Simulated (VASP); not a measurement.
# LiW (Pm-3m) in VASP: single point with PBE

Aim: the single point of LiW with PBE.

Program: VASP 6.6.1. These are calculated values, not measurements. Logs are shortened: lines on timing, memory, paths and dates and some standing lists are left out, and cuts for length are marked.

### 1 The structure

It takes space group Pm-3m (No. 221, cubic). Conventional cell: a = 3.270 Å, b = 3.270 Å, c = 3.270 Å, α = 90.00°, β = 90.00°, γ = 90.00°. Around Li (site symmetry m-3m) lie 8 W at 2.83 Å. Around W (site symmetry m-3m) lie 8 Li at 2.83 Å.

The cell was built by a generator and needn't be a form met in nature.

### 2 Single point, PBE

File INCAR:

```
PREC = Accurate ; ENCUT = 520
EDIFF = 1E-7 ; ISMEAR = 0
SIGMA = 0.1 ; LREAL = F
LASPH = T ; NELM = 80
ALGO = Normal ; ISIF = 2
LWAVE = F ; LCHARG = F
GGA = PE ; NBANDS = 16
```

File KPOINTS:

```
regular mesh
0
Gamma
  6 6 6
```

File POSCAR:

```
LiW
1.0
    3.2698197100      0.0000000000      0.0000000000
    0.0000000000      3.2698197100      0.0000000000
    0.0000000000      0.0000000000      3.2698197100
Li W
1 1
Direct
    0.0000000000      0.0000000000      0.0000000000
    0.5000000000      0.5000000000      0.5000000000
```

Potentials or basis: VASP PAW PBE potentials, release 64 (Li_sv, W_sv).

Command:

```
> cat potpaw_PBE.64/Li_sv/POTCAR potpaw_PBE.64/W_sv/POTCAR > POTCAR
> mpirun -np 1 vasp_std > vasp.out
```

OUTCAR:

```text
PREC = Accurate
   ENCUT = 520
   EDIFF = 1E-7
   ISMEAR = 0
   LREAL = F
   LASPH = T
   NELM = 80
   ISIF = 2
   GGA = PE

 ion  position               nearest neighbor table
   1  0.000  0.000  0.000-   2 2.83   2 2.83   2 2.83   2 2.83   2 2.83   2 2.83   2 2.83   2 2.83

   2  0.500  0.500  0.500-   1 2.83   1 2.83   1 2.83   1 2.83   1 2.83   1 2.83   1 2.83   1 2.83

  LATTYP: Found a simple cubic cell.
 ALAT       =     3.2698197100

  Lattice vectors:

 A1 = (   3.2698197100,   0.0000000000,   0.0000000000)
 A2 = (   0.0000000000,   3.2698197100,   0.0000000000)
 A3 = (   0.0000000000,   0.0000000000,   3.2698197100)

Analysis of symmetry for initial positions (statically):
=====================================================================
 Subroutine PRICEL returns:
 Original cell was already a primitive cell.

 Routine SETGRP: Setting up the symmetry group for a
 simple cubic supercell.

 Subroutine GETGRP returns: Found 48 space group operations
 (whereof 48 operations were pure point group operations)
 out of a pool of 48 trial point group operations.

The static configuration has the point symmetry O_h .

Analysis of symmetry for dynamics (positions and initial velocities):
=====================================================================
 Subroutine PRICEL returns:
 Original cell was already a primitive cell.

 Routine SETGRP: Setting up the symmetry group for a
 simple cubic supercell.

 Subroutine GETGRP returns: Found 48 space group operations
 (whereof 48 operations were pure point group operations)
 out of a pool of 48 trial point group operations.

The dynamic configuration has the point symmetry O_h .

 Subroutine INISYM returns: Found 48 space group operations
 (whereof 48 operations are pure point group operations),
 and found     1 'primitive' translations

----------------------------------------------------------------------------------------

                                     Primitive cell

  volume of cell :      34.9600

  direct lattice vectors                    reciprocal lattice vectors
     3.269819710  0.000000000  0.000000000     0.305827259  0.000000000  0.000000000
     0.000000000  3.269819710  0.000000000     0.000000000  0.305827259  0.000000000
     0.000000000  0.000000000  3.269819710     0.000000000  0.000000000  0.305827259

  length of vectors
     3.269819710  3.269819710  3.269819710     0.305827259  0.305827259  0.305827259

  position of ions in fractional coordinates (direct lattice)
     0.000000000  0.000000000  0.000000000
[... 73 lines left out ...]
   EDIFF  = 0.1E-06   stopping-criterion for ELM
   LREAL  =      F    real-space projection
   EDIFFG = 0.1E-05   stopping-criterion for IOM
   NSW    =      0    number of steps for IOM
   IBRION =     -1    ionic relax: 0-MD 1-quasi-New 2-CG
   NFREE  =      0    steps in history (QN), initial steepest desc. (CG)
   ISIF   =      2    stress and relaxation
   ISYM   =      2    0-nonsym 1-usesym 2-fastsym
   POTIM  = 0.5000    time-step for ionic-motion
   TEBEG  =    0.0;   TEEND  =   0.0 temperature during run
   PSTRESS=    0.0 pullay stress
   NELECT =      17.0000    total number of electrons
   NUPDOWN=      -1.0000    fix difference up-down
   EMIN   =  10.00;   EMAX   =-10.00  energy-range for DOS
   EFERMI =   0.00;   METHOD = LEGACY
   ISMEAR =     0;   SIGMA  =   0.10  broadening in eV -4-tet -1-fermi 0-gaus
   EFERMI_NEDOS =   21; number of points for ismear=-14 and -15
   IALGO  =     38    algorithm
   IMIX   =      4    mixing-type and parameters
     AMIX     =   0.40;   BMIX     =  1.00
     AMIX_MAG =   1.60;   BMIX_MAG =  1.00
  volume/ion in A,a.u.               =      17.48       117.96
  Fermi-wavevector in a.u.,A,eV,Ry     =   1.287362  2.432761 22.548946  1.657301
  Thomas-Fermi vector in A             =   2.419381
   LORBIT       =      0    0 simple, 1 ext, 2 COOP (PROOUT), +10 PAW based schemes
   GGA     = PE    functional components
   LHFCALC =     F    Hartree Fock is set to
   AEXX    =    0.0000 exact exchange contribution
   IVDW    =     0    specifies the selected vdW correction
   LEPSILON=     F    determine dielectric tensor
   LRPA    =     F    only Hartree local field effects (RPA)
 non-spin polarized calculation
 Gauss-broadening in eV      SIGMA  =   0.10
  energy-cutoff  :      520.00
  volume of cell :       34.96
 maximum number of plane-waves:       968
   NGX = 13   NGY = 13   NGZ = 13

 number of electron      17.0000011 magnetization

 Free energy of the ion-electron system (eV)
  ---------------------------------------------------
  ext. energy  EPLUGINS =         0.00000000
  ---------------------------------------------------
  free energy    TOTEN  =       -12.14289687 eV

  energy without entropy =      -12.13548571  energy(sigma->0) =      -12.13919129

 E-fermi :   4.9215     XC(G=0): -10.5534

 val. band max:        4.7421630675   @ k =   0.3333   0.1667   0.1667
 cond. band min:       4.9565603826   @ k =   0.3333   0.1667   0.0000
 fundamental gap:      0.2143973151
 Fermi energy:         4.9214864700

 k-point     1 :       0.0000    0.0000    0.0000
  band No.  band energies     occupation
      1     -69.4410      2.00000
      2     -39.5939      2.00000
      3     -33.4611      2.00000
      4     -33.4611      2.00000
      5     -33.4611      2.00000
      6      -1.2577      2.00000
[... 357 lines left out ...]
      3     -33.5748      2.00000
      4     -33.5748      2.00000
      5     -33.5748      2.00000
      6       2.5128      2.00000
[... 8 lines left out ...]
     15      13.7184      0.00000
     16      14.9827      0.00000

------------------------ aborting loop because EDIFF is reached ----------------------------------------

  FORCE on cell =-STRESS in cart. coord.  units (eV):
  Direction    XX          YY          ZZ          XY          YZ          ZX
  --------------------------------------------------------------------------------------
  -------------------------------------------------------------------------------------
  Total       -4.6581188     -4.6581188     -4.6581188      0.0000000     -0.0000000     -0.0000000
  in kB     -213.4763260   -213.4763260   -213.4763260      0.0000000     -0.0000000     -0.0000000
  external PRESSURE =    -213.4763260 kB  Pullay stress =       0.0000000 kB

 VOLUME and BASIS-vectors are now :
 -----------------------------------------------------------------------------
  energy-cutoff  :      520.00
  volume of cell :       34.96
      direct lattice vectors                 reciprocal lattice vectors
     3.269819710  0.000000000  0.000000000     0.305827259  0.000000000  0.000000000
     0.000000000  3.269819710  0.000000000     0.000000000  0.305827259  0.000000000
     0.000000000  0.000000000  3.269819710     0.000000000  0.000000000  0.305827259

 POSITION                                       TOTAL-FORCE (eV/Angst)
 -----------------------------------------------------------------------------------
      0.00000      0.00000      0.00000         0.000000      0.000000      0.000000
      1.63491      1.63491      1.63491         0.000000      0.000000      0.000000
 -----------------------------------------------------------------------------------
    total drift:                                0.000000     -0.000000     -0.000000

  FREE ENERGIE OF THE ION-ELECTRON SYSTEM (eV)
  ---------------------------------------------------
  free  energy   TOTEN  =       -12.1428968746 eV

  energy  without entropy=      -12.1354857053  energy(sigma->0) =      -12.13919129
```

stdout:

```text
POSCAR found type information on POSCAR LiW
 POSCAR found :  2 types and       2 ions
 scaLAPACK will be used
 LDA part: xc-table for (Slater+PW92), standard interpolation
 POSCAR, INCAR and KPOINTS ok, starting setup
 FFT: planning ... GRIDC
 FFT: planning ... GRID_SOFT
 FFT: planning ... GRID
 WAVECAR not read
 entering main loop
```

It took 10 s on 1 thread of Intel Xeon Platinum 8259CL at 2.50GHz (Skylake/Cascade Lake), shared host; peak memory 0.14 GiB.

Results:

```
Free energy            : -12.1429 eV
Band gap on the k mesh : none (metal or under the smearing width)
```

Levels at points of the mesh, in eV from the Fermi level:
```tsv
k point	band 4	band 5	band 6	band 7	band 8	band 9	band 10	band 11	band 12	band 13
(0.00, 0.00, 0.00)	-38.38	-38.38	-6.18	-2.04	-2.04	1.74	1.74	1.74	6.89	6.89
(0.50, 0.00, 0.00)	-38.37	-38.37	-4.42	-1.54	-0.87	0.05	0.05	1.91	3.31	10.02
(0.50, 0.50, 0.00)	-38.51	-38.36	-2.50	-2.05	0.53	0.53	0.61	0.61	2.94	4.91
(0.50, 0.50, 0.50)	-38.50	-38.50	-2.41	-2.41	-2.41	3.04	3.04	4.95	4.95	4.95
```

Caveat: the cutoff is under 1.25 times the usual one of these potentials, so pressure, stress and relaxed cells hold a basis-set (Pulay) error. The run has no spin-orbit coupling, so splittings on W are missing.
